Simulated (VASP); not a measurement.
Calculation: PBEsol GGA, VASP's PBE PAW potentials (set 64) (plane waves; VASP). Each cell was relaxed at this level.

Task: Which of these has an unstable (imaginary) mode at Γ?
A. Mg2Ge, Fm-3m (225)
B. BaTiO3, Pm-3m (221)
C. CsPbBr3, Pm-3m (221)
D. Mg3Tl, Pm-3m (221)

Result: B, BaTiO3, Pm-3m (221). Its optical Γ-point modes are 198i (×3), 178 (×3), 287 (×3), 464 (×3) cm⁻¹.
